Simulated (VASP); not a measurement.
Consider the following.

```xyz
6
Lattice="0.0000 3.1205 3.1205 3.1205 0.0000 3.1205 3.1205 3.1205 0.0000" Properties=species:S:1:pos:R:3 pbc="T T T"
Be     2.3420     2.3420     3.8991
Be     2.3420     3.8991     2.3420
Be     3.8991     3.8991     3.8991
Be     3.8991     2.3420     2.3420
Be     1.5603     1.5603     1.5603
Au     0.0000     0.0000     0.0000
```

The numbers are results of PBEsol GGA, VASP's PBE PAW potentials (set 64) (plane waves; VASP 6.6.1), not measurements. Settings: 300 eV cut-off, 7×7×7 Γ-centred mesh, Gaussian smearing of 0.10 eV, potentials Be Au.

At this cut-off the stress carries a Pulay error, which pulls relaxed volumes low. Energy and stress use the plane-wave basis of the starting cell.

Task: The ions, cell shape and volume are relaxed. Which structure does the run end with?

Result: 
```xyz
6
Lattice="0.0000 3.0347 3.0347 3.0347 0.0000 3.0347 3.0347 3.0347 0.0000" Properties=species:S:1:pos:R:3 pbc="T T T"
Be     2.2777     2.2777     3.7916
Be     2.2777     3.7916     2.2777
Be     3.7916     3.7916     3.7916
Be     3.7916     2.2777     2.2777
Be     1.5173     1.5173     1.5173
Au     3.0347     3.0347     0.0000
```
Space group F-43m (216), at a tolerance of 0.03 Å.

Task: How do energy and volume change from the first to the last step?

Result: The energy (σ→0) changes by -28.1 meV/atom and the volume by -8.0 %, in 7 ionic steps.

The structure comes from a computed database's Be5Au entry (F-43m), with its cell rescaled before the run, so the start is stretched and most of the volume change undoes that; how it stands against other phases isn't given here. This run relaxes it. Symmetry was kept, so distortions that lower it aren't found. The run is one of a series of settings (EDIFFG = -0.01, IBRION = 2, ISIF = 3, NSW = 50 against the base run), some of them coarse on purpose. The electron count is odd and the run is not spin-polarised, which forces a metal.
